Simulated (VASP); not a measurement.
# AlTlH4 (F-43m) in VASP: single point with LDA

Aim: the single point of AlTlH4 with LDA.

Program: VASP 6.6.1. These are calculated values, not measurements. Logs are shortened: lines on timing, memory, paths and dates and some standing lists are left out, and cuts for length are marked.

### 1 The structure

It takes space group F-43m (No. 216, cubic). The conventional cell has a = 7.096 Å, b = 7.096 Å, c = 7.096 Å, α = 90.00°, β = 90.00°, γ = 90.00°. Around Tl (site symmetry -43m) lie 12 H at 2.93 Å. Around Al (site symmetry -43m) lie 4 H at 1.64 Å. H (site symmetry 3m) has 1 Al at 1.64 Å as nearest neighbours.

The cell was built by a generator and needn't be a form met in nature.

### 2 Single point, LDA

INCAR

```
ALGO     = Normal         # electronic algorithm
EDIFF    = 1E-6           # SCF threshold, eV
ENCUT    = 520            # plane-wave cutoff, eV
GGA      = CA             # functional
ISIF     = 2              # what is computed and relaxed
ISMEAR   = 0              # smearing method
LASPH    = T              # aspherical terms in the spheres
LCHARG   = F              # write CHGCAR
LREAL    = F              # projectors in reciprocal space
LWAVE    = F              # write WAVECAR
NBANDS   = 19             # bands
NELM     = 60             # most SCF steps
PREC     = Accurate       # precision mode
SIGMA    = 0.01           # smearing width, eV
```

KPOINTS

```
k-points
0
Gamma
  6 6 6
```

POSCAR

```
AlTlH4
1.0
    0.0000000000      3.5478490416      3.5478490416
    3.5478490416      0.0000000000      3.5478490416
    3.5478490416      3.5478490416      0.0000000000
Tl Al H
1 1 4
Direct
    0.0000000000      0.0000000000      0.0000000000
    0.5000000000      0.5000000000      0.5000000000
    0.3663791974      0.9008624077      0.3663791974
    0.3663791974      0.3663791974      0.9008624077
    0.3663791974      0.3663791974      0.3663791974
    0.9008624077      0.3663791974      0.3663791974
```

Potentials or basis: VASP PAW LDA potentials, release 64 (Tl_d, Al, H).

The run is started by

```sh
cat potpaw_LDA.64/Tl_d/POTCAR potpaw_LDA.64/Al/POTCAR potpaw_LDA.64/H/POTCAR > POTCAR
mpirun -np 1 vasp_std > vasp.out
```

OUTCAR:

```text
EDIFF = 1E-6
   ENCUT = 520
   GGA = CA
   ISIF = 2
   ISMEAR = 0
   LASPH = T
   LREAL = F
   NELM = 60
   PREC = Accurate

 ion  position               nearest neighbor table
   1  0.000  0.000  0.000-   2 3.55   2 3.55   2 3.55   2 3.55   2 3.55   2 3.55
   2  0.500  0.500  0.500-   3 1.64   4 1.64   6 1.64   5 1.64   1 3.55   1 3.55   1 3.55   1 3.55
                             1 3.55   1 3.55
   3  0.366  0.901  0.366-   2 1.64
   4  0.366  0.366  0.901-   2 1.64
   5  0.366  0.366  0.366-   2 1.64
   6  0.901  0.366  0.366-   2 1.64

  LATTYP: Found a face centered cubic cell.
 ALAT       =     7.0956980832

  Lattice vectors:

 A1 = (   0.0000000000,   3.5478490416,   3.5478490416)
 A2 = (   3.5478490416,   0.0000000000,   3.5478490416)
 A3 = (   3.5478490416,   3.5478490416,   0.0000000000)

Analysis of symmetry for initial positions (statically):
=====================================================================
 Subroutine PRICEL returns:
 Original cell was already a primitive cell.

 Routine SETGRP: Setting up the symmetry group for a
 face centered cubic supercell.

 Subroutine GETGRP returns: Found 24 space group operations
 (whereof 24 operations were pure point group operations)
 out of a pool of 48 trial point group operations.

The static configuration has the point symmetry T_d .

Analysis of symmetry for dynamics (positions and initial velocities):
=====================================================================
 Subroutine PRICEL returns:
 Original cell was already a primitive cell.

 Routine SETGRP: Setting up the symmetry group for a
 face centered cubic supercell.

 Subroutine GETGRP returns: Found 24 space group operations
 (whereof 24 operations were pure point group operations)
 out of a pool of 48 trial point group operations.

The dynamic configuration has the point symmetry T_d .

 Subroutine INISYM returns: Found 24 space group operations
 (whereof 24 operations are pure point group operations),
 and found     1 'primitive' translations

----------------------------------------------------------------------------------------

                                     Primitive cell

  volume of cell :      89.3152

  direct lattice vectors                    reciprocal lattice vectors
     0.000000000  3.547849042  3.547849042    -0.140930461  0.140930461  0.140930461
     3.547849042  0.000000000  3.547849042     0.140930461 -0.140930461  0.140930461
     3.547849042  3.547849042  0.000000000     0.140930461  0.140930461 -0.140930461

  length of vectors
     5.017416232  5.017416232  5.017416232     0.244098718  0.244098718  0.244098718

  position of ions in fractional coordinates (direct lattice)
     0.000000000  0.000000000  0.000000000
     0.500000000  0.500000000  0.500000000
     0.366379197  0.900862408  0.366379197
     0.366379197  0.366379197  0.900862408
     0.366379197  0.366379197  0.366379197
     0.900862408  0.366379197  0.366379197

  ion indices of the primitive-cell ions
   primitive index   ion index
                 1           1
                 2           2
                 3           3
                 4           4
                 5           5
                 6           6

----------------------------------------------------------------------------------------

 KPOINTS: k-points

Automatic generation of k-mesh.
 Grid dimensions read from file:
 generate k-points for:    6    6    6

 Generating k-lattice:

  Cartesian coordinates                     Fractional coordinates (reciprocal lattice)
    -0.023488410  0.023488410  0.023488410     0.166666667  0.000000000  0.000000000
     0.023488410 -0.023488410  0.023488410     0.000000000  0.166666667  0.000000000
     0.023488410  0.023488410 -0.023488410     0.000000000  0.000000000  0.166666667

  Length of vectors
     0.040683120  0.040683120  0.040683120

  Shift w.r.t. Gamma in fractional coordinates (k-lattice)
     0.000000000  0.000000000  0.000000000

 Subroutine IBZKPT returns following result:
 ===========================================

 Found     16 irreducible k-points:

 Following reciprocal coordinates:
            Coordinates               Weight
  0.000000  0.000000  0.000000      1.000000
  0.166667  0.000000  0.000000      8.000000
  0.333333  0.000000  0.000000      8.000000
  0.500000  0.000000  0.000000      4.000000
  0.166667  0.166667  0.000000      6.000000
  0.333333  0.166667  0.000000     24.000000
[... 8 lines left out ...]
 -0.333333  0.333333  0.166667     24.000000
 -0.333333  0.500000  0.166667     12.000000
   k-points           NKPTS =     16   k-points in BZ     NKDIM =     16   number of bands    NBANDS=     19
   number of dos      NEDOS =    301   number of ions     NIONS =      6
   total plane-waves  NPLWV =  64000
   dimension x,y,z NGX =    40 NGY =   40 NGZ =   40
   dimension x,y,z NGXF=    80 NGYF=   80 NGZF=   80
   ions per type =               1   1   4
   NGX,Y,Z   is equivalent  to a cutoff of  13.25, 13.25, 13.25 a.u.
   NGXF,Y,Z  is equivalent  to a cutoff of  26.51, 26.51, 26.51 a.u.
 SYSTEM =  unknown system
   PREC   = accura    normal or accurate (medium, high low for compatibility)
   ISTART =      0    job   : 0-new  1-cont  2-samecut
   ICHARG =      2    charge: 1-file 2-atom 10-const
   ISPIN  =      1    spin polarized calculation?
   LNONCOLLINEAR =      F non collinear calculations
   LSORBIT =      F    spin-orbit coupling
   LASPH  =      T    aspherical Exc in radial PAW
   ENCUT  =  520.0 eV  38.22 Ry    6.18 a.u.   9.33  9.33  9.33*2*pi/ulx,y,z
   NELM   =     60;   NELMIN=  2; NELMDL= -5     # of ELM steps
   EDIFF  = 0.1E-05   stopping-criterion for ELM
   LREAL  =      F    real-space projection
   EDIFFG = 0.1E-04   stopping-criterion for IOM
   NSW    =      0    number of steps for IOM
   IBRION =     -1    ionic relax: 0-MD 1-quasi-New 2-CG
   NFREE  =      0    steps in history (QN), initial steepest desc. (CG)
   ISIF   =      2    stress and relaxation
   ISYM   =      2    0-nonsym 1-usesym 2-fastsym
   POTIM  = 0.5000    time-step for ionic-motion
   TEBEG  =    0.0;   TEEND  =   0.0 temperature during run
   PSTRESS=    0.0 pullay stress
   NELECT =      20.0000    total number of electrons
   NUPDOWN=      -1.0000    fix difference up-down
   EMIN   =  10.00;   EMAX   =-10.00  energy-range for DOS
   EFERMI =   0.00;   METHOD = LEGACY
   ISMEAR =     0;   SIGMA  =   0.01  broadening in eV -4-tet -1-fermi 0-gaus
   EFERMI_NEDOS =   21; number of points for ismear=-14 and -15
   IALGO  =     38    algorithm
   IMIX   =      4    mixing-type and parameters
     AMIX     =   0.40;   BMIX     =  1.00
     AMIX_MAG =   1.60;   BMIX_MAG =  1.00
  volume/ion in A,a.u.               =      14.89       100.45
  Fermi-wavevector in a.u.,A,eV,Ry     =   0.994130  1.878633 13.446553  0.988294
  Thomas-Fermi vector in A             =   2.126059
   LORBIT       =      0    0 simple, 1 ext, 2 COOP (PROOUT), +10 PAW based schemes
   GGA     = CA    functional components
   LHFCALC =     F    Hartree Fock is set to
   AEXX    =    0.0000 exact exchange contribution
   IVDW    =     0    specifies the selected vdW correction
   LEPSILON=     F    determine dielectric tensor
   LRPA    =     F    only Hartree local field effects (RPA)
 non-spin polarized calculation
 Gauss-broadening in eV      SIGMA  =   0.01
  energy-cutoff  :      520.00
  volume of cell :       89.32
 maximum number of plane-waves:      2450
 NGX is ok and might be reduce to    40
   NGX = 19   NGY = 19   NGZ = 19

 number of electron      20.0000001 magnetization

 Free energy of the ion-electron system (eV)
  ---------------------------------------------------
  ext. energy  EPLUGINS =         0.00000000
  ---------------------------------------------------
  free energy    TOTEN  =       -19.90195667 eV

  energy without entropy =      -19.90195667  energy(sigma->0) =      -19.90195667

 E-fermi :   0.2243     XC(G=0):  -8.4577

 val. band max:        0.1539541108   @ k =  -0.3333   0.3333   0.1667
 cond. band min:       3.2801003441   @ k =   0.5000   0.5000   0.0000
 fundamental gap:      3.1261462333
 Fermi energy:         0.2243007329

 k-point     1 :       0.0000    0.0000    0.0000
  band No.  band energies     occupation
      1      -9.3854      2.00000
      2      -9.3854      2.00000
      3      -9.3835      2.00000
      4      -9.3835      2.00000
      5      -9.3835      2.00000
      6      -6.7954      2.00000
[... 11 lines left out ...]
     18       8.8631      0.00000
     19       8.8631      0.00000

 k-point     2 :       0.1667    0.0000    0.0000
  band No.  band energies     occupation
      1      -9.3897      2.00000
      2      -9.3897      2.00000
      3      -9.3842      2.00000
      4      -9.3775      2.00000
      5      -9.3775      2.00000
      6      -6.5685      2.00000
[... 11 lines left out ...]
     18      10.1048      0.00000
     19      10.1048      0.00000

 k-point     3 :       0.3333    0.0000    0.0000
  band No.  band energies     occupation
      1      -9.3976      2.00000
      2      -9.3976      2.00000
      3      -9.3862      2.00000
      4      -9.3663      2.00000
      5      -9.3663      2.00000
      6      -5.8999      2.00000
[... 11 lines left out ...]
     18      11.8254      0.00000
     19      12.1249      0.00000

 k-point     4 :       0.5000    0.0000    0.0000
  band No.  band energies     occupation
      1      -9.4016      2.00000
      2      -9.4016      2.00000
      3      -9.3874      2.00000
      4      -9.3606      2.00000
      5      -9.3606      2.00000
      6      -5.0222      2.00000
[... 231 lines left out ...]
     18      10.6641      0.00000
     19      11.3911      0.00000

 k-point    15 :      -0.3333    0.3333    0.1667
  band No.  band energies     occupation
      1      -9.4189      2.00000
      2      -9.3903      2.00000
      3      -9.3830      2.00000
      4      -9.3693      2.00000
      5      -9.3567      2.00000
      6      -4.4840      2.00000
[... 11 lines left out ...]
     18      11.4153      0.00000
     19      12.4063      0.00000

 k-point    16 :      -0.3333    0.5000    0.1667
  band No.  band energies     occupation
      1      -9.4303      2.00000
      2      -9.3912      2.00000
      3      -9.3824      2.00000
      4      -9.3642      2.00000
      5      -9.3530      2.00000
      6      -4.4395      2.00000
[... 11 lines left out ...]
     18      11.3366      0.00000
     19      11.8797      0.00000

------------------------ aborting loop because EDIFF is reached ----------------------------------------

  FORCE on cell =-STRESS in cart. coord.  units (eV):
  Direction    XX          YY          ZZ          XY          YZ          ZX
  --------------------------------------------------------------------------------------
  -------------------------------------------------------------------------------------
  Total       -0.6995476     -0.6995476     -0.6995476      0.0000000      0.0000000      0.0000000
  in kB      -12.5488076    -12.5488076    -12.5488076      0.0000000      0.0000000      0.0000000
  external PRESSURE =     -12.5488076 kB  Pullay stress =       0.0000000 kB

 VOLUME and BASIS-vectors are now :
 -----------------------------------------------------------------------------
  energy-cutoff  :      520.00
  volume of cell :       89.32
      direct lattice vectors                 reciprocal lattice vectors
     0.000000000  3.547849042  3.547849042    -0.140930461  0.140930461  0.140930461
     3.547849042  0.000000000  3.547849042     0.140930461 -0.140930461  0.140930461
     3.547849042  3.547849042  0.000000000     0.140930461  0.140930461 -0.140930461

 POSITION                                       TOTAL-FORCE (eV/Angst)
 -----------------------------------------------------------------------------------
      0.00000      0.00000      0.00000         0.000000      0.000000      0.000000
      3.54785      3.54785      3.54785         0.000000      0.000000      0.000000
      4.49598      2.59972      4.49598         0.002851     -0.002851      0.002851
      4.49598      4.49598      2.59972         0.002851      0.002851     -0.002851
      2.59972      2.59972      2.59972        -0.002851     -0.002851     -0.002851
      2.59972      4.49598      4.49598        -0.002851      0.002851      0.002851
 -----------------------------------------------------------------------------------
    total drift:                                0.000000      0.000000      0.000000

  FREE ENERGIE OF THE ION-ELECTRON SYSTEM (eV)
  ---------------------------------------------------
  free  energy   TOTEN  =       -19.9019566708 eV

  energy  without entropy=      -19.9019566708  energy(sigma->0) =      -19.90195667
```

It took 46 s on 1 thread of Intel Xeon Platinum 8375C at 2.90GHz (Ice Lake), shared host; peak memory 0.21 GiB.

What came out:

```yaml
Free_energy: -19.9020 eV
Pressure: -1.3 GPa
Largest_force: 0.005 eV/Å
Band_gap_on_the_k_mesh: 3.13 eV, indirect (least direct gap 3.38 eV)
```

Forces in eV/Å, atoms in the order of the input:
```
Tl   0.000  0.000  0.000
Al   0.000  0.000  0.000
H    0.003 -0.003  0.003
H    0.003  0.003 -0.003
H   -0.003 -0.003 -0.003
H   -0.003  0.003  0.003
```

Levels at points of the mesh, in eV from the valence-band top:
```tsv
k point	band 6	band 7	band 8	band 9	band 10	band 11	band 12	band 13	band 14	band 15
(0.00, 0.00, 0.00)	-6.95	-1.14	-0.44	-0.44	-0.44	4.35	4.35	4.35	5.34	7.13
(0.50, 0.00, 0.00)	-5.18	-4.70	-0.50	-0.50	-0.50	3.67	3.67	3.93	7.79	7.79
(0.50, 0.50, 0.00)	-4.87	-3.25	-2.92	-1.23	-1.23	3.13	5.41	5.41	8.52	9.50
```

Caveat: spin-orbit coupling is left out, which as a rule narrows the gap of such compounds by several tenths of an eV. LDA gaps usually lie below the measured ones, often by a third to a half.
